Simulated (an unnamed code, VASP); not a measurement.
# TaTe in VASP and in the unnamed code

```
Ta Te
1.0
     3.42009    0.00000    0.00000
     0.00000    3.42009    0.00000
     0.00000    0.00000    3.42009
Ta Te
1 1
Direct
  0.49904 0.50212 0.50720
  0.01755 0.99833 0.99810
```

Change from the starting cell: atoms moved at random, drawn with an rms of 0.05 Å.

Alike in both runs: task single point; functional PBE; k mesh 8 × 8 × 8; occupations fermi-dirac, width 0.05 eV; no spin polarisation.

|  | VASP | unnamed code |
| --- | --- | --- |
| version | VASP 6.6.1 | unnamed code |
| potentials or method | VASP PAW PBE potentials, release 64 (Ta_pv, Te) | unnamed-code PAW |
| plane-wave cutoff (eV) | 520 | 420 |
| valence electrons in the cell | 17 | 29 |

The unnamed code gave:

```
gap on the k mesh at the Fermi level (eV)       : none
pressure (GPa)                                  : 0.4
largest component of the traceless stress (GPa) : 0.32
rms of the force components (eV/Å)              : 0.173
```

What did VASP give for the same quantities?

gap on the k mesh at the Fermi level (eV): none; pressure (GPa): 0.4; largest component of the traceless stress (GPa): 0.32; rms of the force components (eV/Å): 0.174.

Atom by atom the forces differ by 0.000 eV/Å (rms over components). A gap of «none» marks a metal or a gap that the smearing closes. The two sets of potentials don't hold the same shells in valence.

The runs have no spin-orbit coupling, so splittings on Ta, Te are missing.

How long it took:

|  | VASP | unnamed code |
| --- | --- | --- |
| wall time | not given | 8.7 s |
| run on | 1 core | 1 thread |
| processor | AMD EPYC 9R45 (Zen 5) | Intel Xeon at 2.3 GHz |
| launch command | `mpirun -np 1 vasp_std > vasp.out` | `dft run input.yaml --threads 1 --pin off --max-ram 3584MiB --backend cpu --events-out ev --progress --plain --runs-dir out` |

Each time is that of a single run on a host shared with other jobs, which can slow it. A time includes anything else that the run computed. The unnamed code was a development build. These times show the scale of the cost.
